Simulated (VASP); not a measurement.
Level of theory: vdW-DF-cx, VASP's PBE PAW potentials (set 64) (plane waves; VASP 6.6.1).

Input for VASP

### INCAR
```
SYSTEM  =  AlN
PREC  =  Accurate; ENCUT  =  520; LREAL  =  .FALSE.
LASPH  =  .TRUE.; ICHARG  =  11
EDIFF  =  1E-7; NELM  =  100; ALGO  =  Normal
ISMEAR  =  0; SIGMA  =  0.05
GGA  =  CX; LUSE_VDW  =  .TRUE.; AGGAC  =  0.0
LWAVE  =  .FALSE.; LCHARG  =  .FALSE.; LORBIT  =  11
```

### POSCAR
```
AlN
1
    0.0000000000     2.1934432306     2.1934432306
    2.1934432306     0.0000000000     2.1934432306
    2.1934432306     2.1934432306     0.0000000000
Al N
1 1
Direct
  0.0000000000   0.0000000000   0.0000000000
  0.2500000000   0.2500000000   0.2500000000
```

### KPOINTS
```
k-points along high-symmetry lines
15
Line-mode
Reciprocal
  0.000000   0.000000   0.000000 ! GAMMA
 -0.500000  -0.500000   0.000000 ! X

 -0.500000  -0.500000   0.000000 ! X
 -0.375000  -0.375000   0.250000 ! U

 -0.375000  -0.000000   0.375000 ! K
  0.000000   0.000000   0.000000 ! GAMMA

  0.000000   0.000000   0.000000 ! GAMMA
 -0.000000  -0.000000   0.500000 ! L

 -0.000000  -0.000000   0.500000 ! L
 -0.500000  -0.250000   0.250000 ! W

 -0.500000  -0.250000   0.250000 ! W
 -0.500000  -0.500000   0.000000 ! X
```

POTCAR, in this order: Al N (PBE.64 set). Program: vasp_std. Read from the step before: CHGCAR.

Output

**OSZICAR**
```
       N       E                     dE             d eps       ncg     rms          rms(c)
DAV:   1     0.129360894777E+02    0.12936E+02   -0.39976E+03  1512   0.823E+02
DAV:   2    -0.111394624106E+02   -0.24076E+02   -0.22223E+02  1984   0.127E+02
DAV:   3    -0.115763911135E+02   -0.43693E+00   -0.43693E+00  1664   0.226E+01
DAV:   4    -0.115780060641E+02   -0.16150E-02   -0.16150E-02  2192   0.126E+00
DAV:   5    -0.115780092275E+02   -0.31634E-05   -0.31634E-05  1696   0.435E-02
DAV:   6    -0.115780092618E+02   -0.34358E-07   -0.34358E-07  2152   0.347E-03
   1 F= -.11578009E+02 E0= -.11578009E+02  d E =-.354307E-13
```

File OUTCAR:
```
 val. band max:        5.8010291684   @ k =  -0.0268   0.0000   0.0268

 cond. band min:       9.0696236033   @ k =  -0.5000  -0.5000   0.0000



 k-point     1 :       0.0000    0.0000    0.0000
  band No.  band energies     occupation
      1      -9.0628      2.00000
      2       5.8010      2.00000
      3       5.8010      2.00000
      4       5.8010      2.00000
      5       9.9181      0.00000
      6      18.2541      0.00000
      7      18.2541      0.00000
      8      18.2541      0.00000

 k-point     2 :      -0.0357   -0.0357    0.0000
  band No.  band energies     occupation
      1      -9.0380      2.00000
      2       5.6790      2.00000
      3       5.7736      2.00000
      4       5.7736      2.00000
      5      10.0518      0.00000
      6      18.1669      0.00000
      7      18.2906      0.00000
      8      18.2906      0.00000

 k-point     3 :      -0.0714   -0.0714    0.0000
  band No.  band energies     occupation
      1      -8.9640      2.00000
      2       5.3566      2.00000
      3       5.6938      2.00000
      4       5.6938      2.00000
      5      10.4033      0.00000
      6      17.9233      0.00000
      7      18.3975      0.00000
      8      18.3975      0.00000

 k-point     4 :      -0.1071   -0.1071    0.0000
  band No.  band energies     occupation
      1      -8.8421      2.00000
      2       4.9167      2.00000
      3       5.5686      2.00000
      4       5.5686      2.00000
      5      10.8698      0.00000
      6      17.5679      0.00000
      7      18.5682      0.00000
      8      18.5682      0.00000

 k-point     5 :      -0.1429   -0.1429    0.0000
  band No.  band energies     occupation
      1      -8.6750      2.00000
      2       4.4238      2.00000
      3       5.4080      2.00000
      4       5.4080      2.00000
      5      11.3449      0.00000
      6      17.1549      0.00000
      7      18.7932      0.00000
      8      18.7937      0.00000
...
```

The valence band maximum is at Γ (5.8010 eV, as the eigenvalues at k-point 1 show). The k-point printed beside it in OUTCAR is the neighbouring one on the path, not the true position.

The density is held fixed in this step, so its total energy and stress have no physical meaning.

The compound is AlN in the zinc blende structure, a metastable form; wurtzite is the usual one. It was relaxed first.
